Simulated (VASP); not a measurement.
Calculation: PBE GGA, VASP's PBE PAW potentials (set 64) (plane waves; VASP).

Input for VASP

File KPOINTS:
```
Automatic mesh
0
Gamma
11 11 1
0 0 0
```

INCAR:
```
ALGO = Normal
DIPOL = 0.5 0.5 0.5
EDIFF = 1E-6
ENCUT = 400
GGA = PE
IDIPOL = 3
ISMEAR = 1
LASPH = T
LCHARG = F
LDIPOL = T
LMAXMIX = 6
LORBIT = 11
LREAL = F
LVHAR = T
LWAVE = F
NELM = 100
NELMIN = 4
PREC = Normal
SIGMA = 0.1
SYSTEM = Os(001) slab
```

POSCAR:
```
Os(001) slab
64.8827650
  0.0424677069   0.0000000000   0.0000000000
 -0.0212338535   0.0367781076   0.0000000000
  0.0000000000   0.0000000000   0.5000000009
Os
8
direct
  0.6666670000   0.3333330000   0.3321317805
  0.3333330000   0.6666670000   0.2678196556
  0.6666670000   0.3333330000   0.4666811319
  0.3333330000   0.6666670000   0.3993292834
  0.6666670000   0.3333330000   0.6006707166
  0.3333330000   0.6666670000   0.5333188681
  0.6666670000   0.3333330000   0.7321803444
  0.3333330000   0.6666670000   0.6678682195
```

POTCAR, in this order: Os (PBE.64 set). Program: vasp_std. Read from the step before: WAVECAR.

What VASP printed:

### OSZICAR
```
       N       E                     dE             d eps       ncg     rms          rms(c)
DAV:   1    -0.875745633039E+02   -0.87575E+02   -0.10090E-01  2346   0.174E+00    0.786E-01
DAV:   2    -0.890081477472E+02   -0.14336E+01   -0.12319E+01  2370   0.162E+01    0.652E+00
DAV:   3    -0.875129052872E+02    0.14952E+01   -0.56979E+00  2360   0.143E+01    0.466E-01
DAV:   4    -0.875536994502E+02   -0.40794E-01   -0.45863E-01  1904   0.203E+00    0.340E-01
DAV:   5    -0.875538241578E+02   -0.12471E-03   -0.35718E-02  1906   0.779E-01    0.131E-01
DAV:   6    -0.875542238284E+02   -0.39967E-03   -0.63096E-03  1846   0.237E-01    0.808E-02
DAV:   7    -0.875542927073E+02   -0.68879E-04   -0.16006E-03  2098   0.103E-01    0.614E-02
DAV:   8    -0.875543019861E+02   -0.92788E-05   -0.60351E-04  2026   0.703E-02    0.414E-02
DAV:   9    -0.875543052577E+02   -0.32716E-05   -0.50309E-04  2020   0.863E-02    0.243E-02
DAV:  10    -0.875543162387E+02   -0.10981E-04   -0.10382E-04  1748   0.512E-02    0.258E-02
DAV:  11    -0.875543164781E+02   -0.23941E-06   -0.19019E-05  1432   0.210E-02    0.251E-02
DAV:  12    -0.875543123796E+02    0.40985E-05   -0.99798E-06  1104   0.130E-02    0.198E-02
DAV:  13    -0.875543067191E+02    0.56605E-05   -0.14885E-05  1584   0.159E-02    0.111E-02
DAV:  14    -0.875543067564E+02   -0.37257E-07   -0.15174E-06   878   0.910E-03
   1 F= -.87554307E+02 E0= -.87554244E+02  d E =-.188080E-03
```

OUTCAR:
```
------------------------ aborting loop because EDIFF is reached ----------------------------------------
  FORCE on cell =-STRESS in cart. coord.  units (eV):
  Direction    XX          YY          ZZ          XY          YZ          ZX
  --------------------------------------------------------------------------------------
  Total       -4.1770573     -4.1770561     -0.3745501      0.0000000      0.0000000      0.0000000
  in kB      -31.3743528    -31.3743435     -2.8132882      0.0000000      0.0000000      0.0000000
  external PRESSURE =     -21.8539948 kB  Pullay stress =       0.0000000 kB
  volume of cell :      213.31
      direct lattice vectors                 reciprocal lattice vectors
     2.755422250  0.000000000  0.000000000     0.362920783  0.209532443  0.000000000
    -1.377711125  2.386265311  0.000000000     0.000000000  0.419064886  0.000000000
     0.000000000  0.000000000 32.441382561     0.000000000  0.000000000  0.030824827
 POSITION                                       TOTAL-FORCE (eV/Angst)
 -----------------------------------------------------------------------------------
      1.37771      0.79542     10.77481         0.000000      0.000000      0.001693
     -0.00000      1.59084      8.68844        -0.000000      0.000000      0.009417
      1.37771      0.79542     15.13978        -0.000000      0.000000      0.013836
     -0.00000      1.59084     12.95479        -0.000000      0.000000      0.007999
      1.37771      0.79542     19.48659         0.000000     -0.000000     -0.007999
     -0.00000      1.59084     17.30160         0.000000     -0.000000     -0.013836
      1.37771      0.79542     23.75294         0.000000     -0.000000     -0.009417
     -0.00000      1.59084     21.66657         0.000000      0.000000     -0.001693
 -----------------------------------------------------------------------------------
    total drift:                               -0.000000     -0.000000      0.000000
  FREE ENERGIE OF THE ION-ELECTRON SYSTEM (eV)
  ---------------------------------------------------
  free  energy   TOTEN  =       -87.5543067564 eV

  energy  without entropy=      -87.5541186766  energy(sigma->0) =      -87.55424406

 total charge

# of ion       s       p       d       tot
------------------------------------------
    1        0.660   0.780   6.009   7.448
    2        0.653   0.601   5.936   7.190
    3        0.653   0.763   5.997   7.412
    4        0.650   0.752   6.007   7.410
    5        0.650   0.752   6.007   7.410
    6        0.653   0.763   5.997   7.412
    7        0.653   0.601   5.936   7.190
    8        0.660   0.780   6.009   7.448
--------------------------------------------------
tot          5.231   5.792  47.897  58.920
```
(Selected blocks of OUTCAR.)

The cell is a thin slab with vacuum, built from Os (hcp): (001) face. VASP warned that the highest band is occupied, so more bands are needed.
